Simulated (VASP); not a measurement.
A convergence study with VASP on Yb (space group Fm-3m): a few settings are varied, all else stays as given below, so the limit is that of these other settings.

```xyz
1
Lattice="0.0000 2.7537 2.7537 2.7537 0.0000 2.7537 2.7537 2.7537 0.0000" Properties=species:S:1:pos:R:3 pbc="T T T"
Yb     0.0000     0.0000     0.0000
```

Calculation: PBE GGA, VASP's PBE PAW potentials (set 64) (plane waves; VASP 6.6.1). The last row used: 300 eV cut-off, 16×16×16 Γ-centred mesh, Gaussian smearing of 0.010 eV, potentials Yb_2.

The 4f electrons are frozen in the core of the lanthanide potential, so the 4f levels are missing from the bands. Yb is divalent here, with a full 4f shell that carries no moment.

```json
[
 {"setting": "SIGMA = 1.0", "E (eV/atom)": "-1.4550", "pressure (GPa)": "-0.24", "irreducible k-points": "145"},
 {"setting": "SIGMA = 0.5", "E (eV/atom)": "-1.4621", "pressure (GPa)": "-0.42", "irreducible k-points": "145"},
 {"setting": "SIGMA = 0.3", "E (eV/atom)": "-1.4630", "pressure (GPa)": "-0.49", "irreducible k-points": "145"},
 {"setting": "SIGMA = 0.2", "E (eV/atom)": "-1.4624", "pressure (GPa)": "-0.55", "irreducible k-points": "145"},
 {"setting": "SIGMA = 0.1", "E (eV/atom)": "-1.4615", "pressure (GPa)": "-0.61", "irreducible k-points": "145"},
 {"setting": "SIGMA = 0.05", "E (eV/atom)": "-1.4612", "pressure (GPa)": "-0.66", "irreducible k-points": "145"},
 {"setting": "SIGMA = 0.02", "E (eV/atom)": "-1.4612", "pressure (GPa)": "-0.69", "irreducible k-points": "145"},
 {"setting": "SIGMA = 0.01", "E (eV/atom)": "-1.4612", "pressure (GPa)": "-0.70", "irreducible k-points": "145"}
]
```

Left out are rungs that failed or repeat a setting and relaxations that didn't move; long series are thinned to 24 rows.

The structure is a typed Yb crystal (space group no. 225). The cell was not relaxed at this level.
